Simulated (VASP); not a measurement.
**A VASP 6.6.1 single-point calculation on NiSe2**

INCAR

```
LREAL = .FALSE.
LDAUL = 2 -1
LMAXMIX = 4
EDIFF = 1E-7
LDAUJ = 0 0
NELM = 64
METAGGA = SCAN
LDAU = .TRUE.
NBANDS = 18
PREC = Accurate
LDAUTYPE = 2
ISIF = 2
ENCUT = 520
LCHARG = .FALSE.
LWAVE = .FALSE.
LDAUU = 4.0 0
LASPH = .TRUE.
NSW = 0
ISMEAR = -1
SIGMA = 0.02
IBRION = -1
```

KPOINTS

```
KPOINTS created by Atomic Simulation Environment
0
Gamma
8 8 8
0 0 0
```

POSCAR

```
Ni Se
 1.0000000000000000
     0.0000000000000000    3.0028279742594504    3.0028279742594504
     3.0028279742594504    0.0000000000000000    3.0028279742594504
     3.0028279742594504    3.0028279742594504    0.0000000000000000
 Ni  Se
   1   2
Cartesian
 -0.0000000000000000  0.0000000000000000  0.0000000000000000
  1.5014139871297252  1.5014139871297252  1.5014139871297252
  4.5042419613891758  4.5042419613891758  4.5042419613891758
```

The recommended PBE PAW datasets give the neutral cell 22 valence electrons.

Command

```
mpirun -np 1 vasp_std
```

OSZICAR

```
N       E                     dE             d eps       ncg     rms          rms(c)
DAV:   1     0.904140680819E+02    0.90414E+02   -0.10113E+04  1044   0.125E+03
DAV:   2    -0.468911709902E+02   -0.13731E+03   -0.13129E+03  1208   0.261E+02
DAV:   3    -0.572453057211E+02   -0.10354E+02   -0.10156E+02  1192   0.796E+01
DAV:   4    -0.574444526988E+02   -0.19915E+00   -0.19831E+00  1256   0.104E+01
DAV:   5    -0.574474534100E+02   -0.30007E-02   -0.30004E-02  1302   0.135E+00    0.925E+00
DAV:   6    -0.549689041782E+02    0.24785E+01   -0.12251E+01  1108   0.597E+01    0.126E+01
DAV:   7    -0.533647347364E+02    0.16042E+01   -0.33002E+00  1110   0.426E+01    0.438E+00
DAV:   8    -0.535377291877E+02   -0.17299E+00   -0.15327E+00  1216   0.177E+01    0.396E+00
DAV:   9    -0.534279567509E+02    0.10977E+00   -0.28695E-01  1272   0.780E+00    0.168E+00
DAV:  10    -0.534141280726E+02    0.13829E-01   -0.11639E-01  1208   0.506E+00    0.128E-01
DAV:  11    -0.534191773235E+02   -0.50493E-02   -0.16531E-02  1076   0.121E+00    0.248E-01
DAV:  12    -0.534188899101E+02    0.28741E-03   -0.67636E-04  1288   0.385E-01    0.129E-01
DAV:  13    -0.534189116647E+02   -0.21755E-04   -0.40426E-04  1210   0.280E-01    0.206E-02
DAV:  14    -0.534189147204E+02   -0.30557E-05   -0.42003E-05  1082   0.615E-02    0.109E-02
DAV:  15    -0.534189125370E+02    0.21834E-05   -0.26357E-06  1324   0.214E-02    0.253E-03
DAV:  16    -0.534189139663E+02   -0.14293E-05   -0.21464E-07   770   0.513E-03    0.847E-04
DAV:  17    -0.534189143830E+02   -0.41673E-06   -0.77458E-08   560   0.261E-03    0.515E-04
DAV:  18    -0.534189142771E+02    0.10591E-06   -0.11352E-08   558   0.130E-03    0.286E-04
DAV:  19    -0.534189142000E+02    0.77155E-07   -0.48719E-09   552   0.660E-04
   1 F= -.53418914E+02 E0= -.53416949E+02  d E =-.393033E-02
```

From OUTCAR

```
k-points           NKPTS =     29   k-points in BZ     NKDIM =     29   number of bands    NBANDS=     18

   NELECT =      22.0000    total number of electrons

   dimension x,y,z NGX =    32 NGY =   32 NGZ =   32
   dimension x,y,z NGXF=    64 NGYF=   64 NGZF=   64

  energy-cutoff  :      520.00
  volume of cell :       54.15
      direct lattice vectors                 reciprocal lattice vectors
     0.000000000  3.002827974  3.002827974    -0.166509705  0.166509705  0.166509705
     3.002827974  0.000000000  3.002827974     0.166509705 -0.166509705  0.166509705
     3.002827974  3.002827974  0.000000000     0.166509705  0.166509705 -0.166509705

 k-points in reciprocal lattice and weights: KPOINTS created by Atomic Simulation Env
   0.00000000  0.00000000  0.00000000       0.002
   0.12500000  0.00000000  0.00000000       0.016
   0.25000000  0.00000000  0.00000000       0.016
   0.37500000  0.00000000  0.00000000       0.016
   0.50000000  0.00000000  0.00000000       0.008
   0.12500000  0.12500000  0.00000000       0.012
   0.25000000  0.12500000  0.00000000       0.047
   0.37500000  0.12500000  0.00000000       0.047
   ...

 E-fermi :   6.0283

 k-point     1 :       0.0000    0.0000    0.0000
  band No.  band energies     occupation
      1     -10.6044      2.00000
      2      -5.5922      2.00000
      3       0.5929      2.00000
      4       0.5929      2.00000
      5       0.5931      2.00000
      6       3.2416      2.00000
      7       3.2420      2.00000
      8       5.6464      2.00000
      9       5.6464      2.00000
     10       5.6465      2.00000
     11       5.7882      1.99999
     12       5.7882      1.99999
     13       5.7890      1.99999
     14      10.0771      0.00000
     15      10.0771      0.00000
     16      10.0773      0.00000
     17      10.7541      0.00000
     18      13.5199      0.00000

 k-point     2 :       0.1250    0.0000    0.0000
  band No.  band energies     occupation
      1     -10.4574      2.00000
      2      -5.8885      2.00000
      3       0.6750      2.00000
      4       0.6752      2.00000
      5       0.9031      2.00000
      6       3.1630      2.00000
      7       3.1634      2.00000
      8       4.5638      2.00000
      9       5.1455      2.00000
     10       5.1457      2.00000
     11       5.9130      1.99375
     12       5.9427      1.97272
     13       5.9430      1.97225
     14      10.2411      0.00000
     15      10.4869      0.00000
     16      10.4870      0.00000
     17      11.7018      0.00000
     18      14.1097      0.00000

 k-point     3 :       0.2500    0.0000    0.0000
  band No.  band energies     occupation
      1     -10.0286      2.00000
      2      -6.6216      2.00000
      3       0.9088      2.00000
      4       0.9090      2.00000
      5       1.5852      2.00000
      6       2.9716      2.00000
      7       2.9720      2.00000
      8       3.3103      2.00000
      9       4.3860      2.00000
     10       4.3863      2.00000
     11       5.3921      2.00000
     12       5.9453      1.96896
     13       5.9457      1.96842
     14      10.7850      0.00000
     15      11.5929      0.00000
     16      11.5930      0.00000
     17      13.6592      0.00000
     18      15.6572      0.00000

 ...

  Total       -1.2044769     -1.2044769     -1.2044769     -0.0000000      0.0000000     -0.0000000
  in kB      -35.6358965    -35.6358965    -35.6358965     -0.0000000      0.0000000     -0.0000000
  external PRESSURE =     -35.6358965 kB  Pullay stress =       0.0000000 kB

 POSITION                                       TOTAL-FORCE (eV/Angst)
 -----------------------------------------------------------------------------------
      0.00000      0.00000      0.00000        -0.000000      0.000000     -0.000000
      1.50141      1.50141      1.50141         0.000000      0.000000     -0.000000
      4.50424      4.50424      4.50424        -0.000000     -0.000000      0.000000
 -----------------------------------------------------------------------------------
    total drift:                                0.000000     -0.000000      0.000000

  FREE ENERGIE OF THE ION-ELECTRON SYSTEM (eV)
  ---------------------------------------------------
  free  energy   TOTEN  =       -53.4189142000 eV

  energy  without entropy=      -53.4149838730  energy(sigma->0) =      -53.41694904
```

It converged. Results: gap between bands v and c on the k mesh -2.17 eV (bands overlap: a metal); least direct gap on the k mesh 0.00 eV; pressure -3.6 GPa. Band v is the last that the valence electrons fill when counted band by band, and c is the next.

On sound settings PBEsol gives a gap of -1.97 eV on its mesh and a pressure of -3.5 GPa for the intended cell.

The run took about 94 s on one core of a shared host (Intel Xeon Platinum 8488C) and held 0.2 GiB at most.
